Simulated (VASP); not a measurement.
Input:

```
CELL_PARAMETERS angstrom
      0.00000     2.18877     2.18877
      2.18877     0.00000     2.18877
      2.18877     2.18877     0.00000
ATOMIC_POSITIONS crystal
  Al 0.00000 0.00000 0.00000
  N  0.25000 0.25000 0.25000
```

All values below come from PBEsol GGA, VASP's PBE PAW potentials (set 64) (plane waves; VASP). Settings: 600 eV cut-off, 10×10×10 Γ-centred mesh, Gaussian smearing of 0.050 eV, potentials Al N.

Each row applies one change to this cell, which was relaxed at other settings and keeps the small stress of the first row; at a fixed cut-off the stress holds a Pulay part, so it need not integrate to ΔE exactly. Stress is in GPa, positive when the cell is compressed; gaps are those on the k-mesh, and 0.00 means metallic. The atoms keep their fractional coordinates, so the shear rows are clamped-ion values: letting the atoms relax would lower their stress and energy.

| change | ΔE (meV/atom) | σxx | σyy | σzz | largest shear component, with its sign (GPa) | gap (eV) |
|---|---|---|---|---|---|---|
| none | 0.0 | -0.13 | -0.13 | -0.13 | 0.00 | 3.18 |
| shear strain γ_xz = +1.5 % | 1.7 | -0.06 | -0.10 | -0.06 | -3.36 | 3.14 |
| shear strain γ_xy = +0.5 % | 0.2 | -0.12 | -0.12 | -0.13 | -1.12 | 3.17 |
| biaxial strain of +2.0 % in the yz plane | … | … | … | … | … | … |
| uniaxial strain of -2.0 % along y | 3.9 | 3.28 | 5.66 | 3.28 | 0.00 | 3.08 |
| isotropic strain of -1.5 % | … | … | … | … | … | … |
| shear strain γ_xy = -1.0 % | 0.7 | -0.10 | -0.10 | -0.12 | 2.24 | 3.15 |

Question: Fill in the missing entries.

Answer: 
- isotropic strain of -1.5 %, ΔE (meV/atom): 14.2
- isotropic strain of -1.5 %, σxx: 9.87
- isotropic strain of -1.5 %, σyy: 9.87
- isotropic strain of -1.5 %, σzz: 9.87
- isotropic strain of -1.5 %, largest shear component, with its sign (GPa): 0.00
- isotropic strain of -1.5 %, gap (eV): 3.20
- biaxial strain of +2.0 % in the yz plane, ΔE (meV/atom): 11.0
- biaxial strain of +2.0 % in the yz plane, σxx: -5.91
- biaxial strain of +2.0 % in the yz plane, σyy: -8.38
- biaxial strain of +2.0 % in the yz plane, σzz: -8.38
- biaxial strain of +2.0 % in the yz plane, largest shear component, with its sign (GPa): 0.00
- biaxial strain of +2.0 % in the yz plane, gap (eV): 3.06

Failed runs are left out, and for metals the shear rows, which the mesh's noise covers.

The compound is AlN in the zinc blende structure, a metastable form; wurtzite is the usual one.
